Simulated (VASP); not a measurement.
Output of a VASP run:

File OSZICAR:
```
       N       E                     dE             d eps       ncg     rms          rms(c)
DAV:   1     0.151185273165E+03    0.15119E+03   -0.10016E+04  2704   0.157E+03
DAV:   2    -0.130564837923E+02   -0.16424E+03   -0.15936E+03  2902   0.426E+02
DAV:   3    -0.209025573230E+02   -0.78461E+01   -0.77328E+01  3002   0.943E+01
DAV:   4    -0.210223299505E+02   -0.11977E+00   -0.11963E+00  3064   0.114E+01
DAV:   5    -0.210235592455E+02   -0.12293E-02   -0.12292E-02  3099   0.112E+00    0.286E+01
DAV:   6    -0.159609388983E+02    0.50626E+01   -0.36197E+01  3492   0.753E+01    0.896E+00
DAV:   7    -0.151576230128E+02    0.80332E+00   -0.73398E+00  3199   0.345E+01    0.832E+00
DAV:   8    -0.150423153338E+02    0.11531E+00   -0.71722E-01  2928   0.123E+01    0.128E+00
DAV:   9    -0.150302508764E+02    0.12064E-01   -0.37533E-02  2942   0.273E+00    0.514E-01
DAV:  10    -0.150278627144E+02    0.23882E-02   -0.67625E-03  3444   0.120E+00    0.283E-01
DAV:  11    -0.150275671543E+02    0.29556E-03   -0.16613E-03  2794   0.545E-01    0.941E-02
DAV:  12    -0.150276095009E+02   -0.42347E-04   -0.48937E-04  2764   0.292E-01    0.101E-01
DAV:  13    -0.150275627003E+02    0.46801E-04   -0.16962E-04  2744   0.192E-01    0.326E-03
DAV:  14    -0.150275629111E+02   -0.21087E-06   -0.18812E-06  2020   0.164E-02
   1 F= -.15027563E+02 E0= -.15027437E+02  d E =-.376302E-03
```

**OUTCAR**
```
------------------------ aborting loop because EDIFF is reached ----------------------------------------
  FORCE on cell =-STRESS in cart. coord.  units (eV):
  Direction    XX          YY          ZZ          XY          YZ          ZX
  --------------------------------------------------------------------------------------
  Total        0.6769890      0.6769890      0.6769890      0.0000000      0.0000000      0.0000000
  in kB       61.1436212     61.1436212     61.1436212      0.0000000      0.0000000      0.0000000
  external PRESSURE =      61.1436212 kB  Pullay stress =       0.0000000 kB
  volume of cell :       17.74
      direct lattice vectors                 reciprocal lattice vectors
     0.000000000  2.070000000  2.070000000    -0.241545894  0.241545894  0.241545894
     2.070000000  0.000000000  2.070000000     0.241545894 -0.241545894  0.241545894
     2.070000000  2.070000000  0.000000000     0.241545894  0.241545894 -0.241545894
  FREE ENERGIE OF THE ION-ELECTRON SYSTEM (eV)
  ---------------------------------------------------
  free  energy   TOTEN  =       -15.0275629111 eV

  energy  without entropy=      -15.0271866092  energy(sigma->0) =      -15.02743748

 total charge

# of ion       s       p       d       tot
------------------------------------------
    1        2.244   6.281   3.029  11.555
    2        1.244   2.532   0.000   3.776
--------------------------------------------------
tot          3.488   8.813   3.029  15.331
```
(Selected blocks of OUTCAR.)

File POSCAR:
```
VN
1
    0.0000000000     2.0700000000     2.0700000000
    2.0700000000     0.0000000000     2.0700000000
    2.0700000000     2.0700000000     0.0000000000
V N
1 1
Direct
  0.0000000000   0.0000000000   0.0000000000
  0.5000000000   0.5000000000   0.5000000000
```

### Question
Reconstruct the remaining input files.

### Answer
This is not unique; one that fits is the input of the run itself, PBE GGA + U (Dudarev), plane waves, VASP's PBE PAW potentials (set 64).

**KPOINTS**
```
K-points
0
Gamma
  14 14 14
0 0 0
```

**INCAR**
```
# general
SYSTEM    = VN
PREC      = Accurate
ENCUT     = 520   # plane-wave cut-off (eV)
LREAL     = .False.   # projection in real space or not
LASPH     = .True.   # aspherical one-centre terms

# electronic loop
EDIFF     = 1E-6
NELM      = 100
ALGO      = Normal   # blocked Davidson
LMAXMIX   = 4

# smearing
ISMEAR    = 1
SIGMA     = 0.1

# functional
GGA       = PE

# DFT+U
LDAU      = .True.
LDAUTYPE  = 2   # Dudarev
LDAUL     = 2 -1
LDAUU     = 4.0 0
LDAUJ     = 0 0
LDAUPRINT = 1

# ions
ISIF      = 2

# output
LWAVE     = .False.
LCHARG    = .False.
LORBIT    = 10
```

POTCAR, in this order: V_sv N (PBE.64 set). Program: vasp_std.

The compound is VN in the rock salt structure, which distorts at low temperature. The cell was not relaxed at this level. The run is one of a series of settings (LDAU = .TRUE., LDAUJ = 0 0, LDAUL = 2 -1, LDAUTYPE = 2, LDAUU = 4.0 0 against the base run), some of them coarse on purpose. The run is not spin-polarised, so no magnetic state was tried. VASP warned that the highest band is occupied, so more bands are needed.
